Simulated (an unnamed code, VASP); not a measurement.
## SiSe2 in two plane-wave programs

Wanted: the spread between two codes on one cell, functional and k mesh. The cell is taken from a series of runs on this material, whose earlier steps may have relaxed, scaled, displaced or heated it; both programs get it as it stands.

Program: the unnamed code. Level of theory: plane waves, with VASP 6.6.1 beside it; PBE. Results are calculated unless marked as measured.

## Step 1: Starting point

The cell holds 3 atoms: 1 Si and 2 Se. Cell: a = 3.436 Å, b = 3.385 Å, c = 30.460 Å, α = 90.0°, β = 90.0°, γ = 120.5°. Vacuum lies along c.

## Step 2: unnamed code: zone-centre phonons, PBE

The unnamed code runs on its PAW soft_1 files.

Second derivatives magnify differences that forces hide, and they need a tight electronic threshold.

File input.yaml:

```yaml
crystal:
  lattice:
    - [3.4359137026, 0.0, 0.0]
    - [-1.7179568513, 2.9160767806, 0.0]
    - [0.0, 0.0, 30.46]
  atoms:
    - { symbol: Si, position: [0.3328398805, 0.665679761, 0.3282994091] }
    - { symbol: Se, position: [0.6669133931, 0.3338267861, 0.3807706693] }
    - { symbol: Se, position: [0.6669133931, 0.3338267861, 0.2758281489] }
  periodic: [true, true, false]
kpoints:
  mp_grid: { grid: [15, 15, 1] }
hamiltonian:
  xc: pbe
  pseudopotentials: { kind: paw, paw: { folder: soft_1 } }
scf:
  occupations: { method: methfessel_paxton, width: 0.2 }
output:
  eigenvalues: true
phonons:
  method: dfpt
```

Started as:

```console
$ dft run input.yaml --threads 4 --pin off --max-ram 16384MiB --backend cpu --events-out ev --progress --plain --runs-dir out
```

Numbers of over 12 decimals in the logs are rounded to 6 here.

The log of the run:

```text
Warning: crystal.symmetry: narrowed to the stabiliser of the run's FFT grids — unitary ops 4 → 2. A phonons.method: dfpt run fills in the rows of the dynamical matrix that it does not solve by its symmetry operations, which is exact only for operations that map its FFT grids onto themselves: filled in by any other, the frequencies could depend on the order in which like atoms are typed, or, by more than the grids' own error, on where the crystal sits among the grids' points. Excluded: 2 operations. The run can therefore solve more perturbations, solve them on more k-points, or both, and cost more. [rest of the remark cut]
Engine: dft, aarch64-unknown-linux-gnu
Pseudopotentials: kind: paw
Pseudopotential: Si, paw, valence charge 4, recommended cutoff 420 eV (normal), soft_1/Si.paw
Pseudopotential: Se, paw, valence charge 16, recommended cutoff 420 eV (normal), soft_1/Se.paw
Functional definition: PBE
  parameter kappa = 0.804
  parameter beta = 0.066725
  exchange = pbe_x(kappa = kappa, mu = beta*pi^2/3)
  correlation = pbe_c(beta = beta)
Crystal: 3 atoms, lattice volume = 305.191 Å³
Basis set: ecut = 420 eV, 5965 PW (Γ), exchange–correlation on 48×48×432 points (8 copies of the dense FFT grid, shifted against one another)
Bands: 22, of which v1, the nominal top of the filled ones, is band 18 counted from 1 (17 counted from 0)
Symmetry: 4 space group operations
k-points: 64 of 225 (irreducible under 2 space group operations, time reversal used)
Non-local potential: Si, projectors of the file, l = 0: 2, l = 1: 2, l = 2: 1
Non-local potential: Se, projectors of the file, l = 0: 2, l = 1: 2, l = 2: 3, l = 3: 1
PAW form: soft (Blöchl's): semilocal exchange-correlation on the pseudo side does not see the compensation charge
PAW one-centre angular grid: Si, 110 points (default); XC on 64 Gauss nodes
PAW one-centre angular grid: Se, 590 points (default); XC on 64 Gauss nodes
Initial density: superposition of atomic densities (neutral atoms: chi_scale 0, normalization atom)
Initial wavefunctions: pseudopotential atomic-orbital guess
Functional: x = pbe(κ = 0.804, μ = 0.219515), c = pbe(β = 0.066725)
iter 1 solved again at ethr=1.78e-3 eV; its pass at ethr=3.10e-3 eV (dr2=6.39e-1 eV) is discarded
SCF iter   1: F=—  HF=-11573.916322 eV  |F-HF|=—  |Δ(HF+E_count)|=         —  Δρ=1.41e-2  dr2=6.44e-1  ethr=1.78e-3  ⟨swp⟩=1.4  Hψ=11914  notcnv=0
preconditioner: auto → LDOS  [metal: Δε(μ)=0.061 eV  Ē_g=9.542 eV  σ=0.200 eV  W_gap=0.25  n_scr=18 (ndim 8)  ℏωp=8.5 eV  f_vac=0.762  D(μ)=1.25/eV (n_scr^D=8)  β→1.0]
SCF iter   2: F=—  HF=-11573.788239 eV  |F-HF|=—  |Δ(HF+E_count)|=   1.28e-1  S|Δr|=    0.00e0  Δρ=4.55e-3  dr2=1.26e-1  ethr=1.78e-3  ⟨swp⟩=3.4  Hψ=3106  notcnv=0
SCF iter   3: F=—  HF=-11573.761904 eV  |F-HF|=—  |Δ(HF+E_count)|=   2.63e-2  S|Δr|=    0.00e0  Δρ=1.66e-3  dr2=1.99e-2  ethr=3.49e-4  ⟨swp⟩=3.7  Hψ=3395  notcnv=0
SCF iter   4: F=—  HF=-11573.756568 eV  |F-HF|=—  |Δ(HF+E_count)|=   5.34e-3  S|Δr|=    0.00e0  Δρ=3.99e-4  dr2=9.74e-4  ethr=5.53e-5  ⟨swp⟩=3.0  Hψ=2324  notcnv=0
SCF iter   5: F=—  HF=-11573.756328 eV  |F-HF|=—  |Δ(HF+E_count)|=   2.40e-4  S|Δr|=    0.00e0  Δρ=7.82e-5  dr2=5.06e-5  ethr=2.71e-6  ⟨swp⟩=3.7  Hψ=3220  notcnv=0
SCF iter   6: F=—  HF=-11573.756326 eV  |F-HF|=—  |Δ(HF+E_count)|=   1.80e-6  S|Δr|=    0.00e0  Δρ=2.14e-5  dr2=2.02e-6  ethr=1.41e-7  ⟨swp⟩=3.9  Hψ=3224  notcnv=0
SCF iter   7: F=—  HF=-11573.756329 eV  |F-HF|=—  |Δ(HF+E_count)|=   2.20e-6  S|Δr|=    0.00e0  Δρ=3.65e-6  dr2=4.84e-8  ethr=5.62e-9  ⟨swp⟩=3.0  Hψ=3116  notcnv=0
SCF iter   8: F=—  HF=-11573.756329 eV  |F-HF|=—  |Δ(HF+E_count)|=   1.58e-7  S|Δr|=    0.00e0  Δρ=7.91e-7  dr2=1.91e-9  ethr=1.34e-10  ⟨swp⟩=3.1  Hψ=3089  notcnv=0
SCF iter   9: F=—  HF=-11573.756329 eV  |F-HF|=—  |Δ(HF+E_count)|=   2.22e-8  S|Δr|=    0.00e0  Δρ=1.86e-7  dr2=1.53e-10  ethr=5.30e-12  ⟨swp⟩=4.0  Hψ=3635  notcnv=0
SCF iter  10: F=—  HF=-11573.756329 eV  |F-HF|=—  |Δ(HF+E_count)|=  9.24e-10  S|Δr|=    0.00e0  Δρ=5.70e-8  dr2=1.22e-11  ethr=1.00e-12  ⟨swp⟩=2.9  Hψ=2380  notcnv=0
SCF iter  11: F=-11573.756329 eV  HF=-11573.756329 eV  |F-HF|=1.00e-10  |Δ(HF+E_count)|=  2.04e-10  S|Δr|=    0.00e0  Δρ=1.40e-8  dr2=6.51e-13  ethr=1.00e-12  ⟨swp⟩=13.8  Hψ=10332  notcnv=0
SCF 1 converged in 11 iterations: F = -11573.756329 eV  dr2 = 6.51e-13
  greatest PAW one-centre occupation: 1.000 electrons in one spin orbital (limit 2), on the Se atom at site 1 (counted from 0), in its partial waves of l = 2
DFPT response loops at Γ: preconditioner auto → none (partly filled bands, converged f_vac=0.765); β = 0.50; Broyden in place of MSR1
SCF converged after 11 iterations
Stability not checked: this state was not tested for a lower state beside it, because cold or Methfessel-Paxton smearing, or corrected tetrahedra, fill the levels in a way that the test cannot read (fill_not_monotonic; see scf.lower_state_search)
Free energy (F): -11573.756329 eV
Harris-Foulkes:  -11573.756329 eV  (|F-HF|=1.00e-10)
Internal energy: -11573.752888 eV  (E = F + TS)
E sigma→0 (E₀):  -11573.755469 eV
Entropy (-TS):   -0.003441 eV (-1.147 meV/atom)
Fermi energy:    -5.145612 eV
Step filling:    the computed levels leave a gap of 0.0082 eV = 0.0 smearing widths at the electron count; against every level under it full and every level over it empty, smearing changes F+E_penalty+E_count by -2.082 meV and its σ→0 estimate by -1.222 meV
--- Per-component energies (eV) ---
  E_band       = -1237.229757
  E_kinetic    = 263.313986
  E_local      = -73237.999156  (includes V_loc(G=0)·N_el)
  E_nonlocal   = -687.460277
  E_hartree    = 36515.765744
  E_xc         = -226.761340
  E_vxc        = -228.719348  (∫ρ·V_xc dr)
  E_paw        = -4771.330406  (= ΣΔE_a)
  E_vpaw       = -377.895764  (= ΣTr[D̂ρ^β])
  E_aug_tail   = -0.000728  (compensation charges beyond the density's cutoff)
  E_ewald      = 30570.719290
  E_smearing   = -0.003441  (= −TS)
  E_closure    = 0.000000  (closes the sum)
  Σ components = -11573.756329   (vs F -11573.756329, Δ=0.00e0)
--- Band table (eV; the first three rows and the last of 64) ---
  k-point 0: bands = [... 14 lower, -6.1163, -5.9570, -4.7368, -4.6018, -3.8633, -1.6641 (-1.6641°), -1.4388, -0.9631]
  k-point 1: bands = [... 14 lower, -6.5919, -6.2611, -5.0454, -4.8258, -3.4928, -1.6239 (-1.6239°), -1.4861, -0.7273]
  k-point 2: bands = [... 14 lower, -7.7187, -6.6156, -5.9952, -5.0607, -3.2685, -1.8279, -1.0729, -0.3453]
  k-point 63: bands = [... 14 lower, -9.8523, -9.5901, -7.5069, -6.1616, -4.2321, -2.2810, -0.2353, 0.1493]
  ° read free of the cell's end (the report's vacuum.weakly_bound_levels)
--- Phonons (Γ-DFPT): 9 representative perturbations + reference, on 64 of 225 k-points (Σ response iterations 32) ---
  ASR residual: 2.958e-5 → 0.000e0 eV/Å²; symmetrization residual: 1.427e-6 eV/Å²
  The last average, over the group as it would stand without the narrowing to the FFT grids, took up to 1.683e-6 eV/Å² of the zone centre's force constants
  ASR residual per site (eV/Å²): 1.27e-5 1.83e-5 2.96e-5
  Γ frequencies (cm⁻¹): -100.68 -97.69 0.00 0.00 0.00 203.92 207.26 215.15 351.54
  non-analytic LO–TO correction: not included (Born effective charges unavailable; polar crystals: no LO–TO splitting at Γ)
```

Run time: 1.9 min. Hardware: 4 threads of Arm Neoverse V1, shared host; peak memory 1.7 GiB.

In the SCF lines HF is the Harris–Foulkes energy and dr2 the Hartree energy of the density residual, in eV; the loop may stop once dr2 is under the threshold and the program's other checks hold. Hψ counts applications of the Hamiltonian.

(Part 1 of 2 ends here.)

[Lines on the potential files, build, host, timing and source positions are cut from VASP's logs without a mark.]

[Logs are printed without paths, hosts, clocks, repeated set-up lines and the standing remarks that a program may print on its own settings, such as how far it seeks lower states.]

[Hosts, paths, dates, database ids (printed as entryN), source tags and the programs' standing remarks are cut or masked in the printed files.]

[VASP runs that did not converge can be left out without a line of their own.]
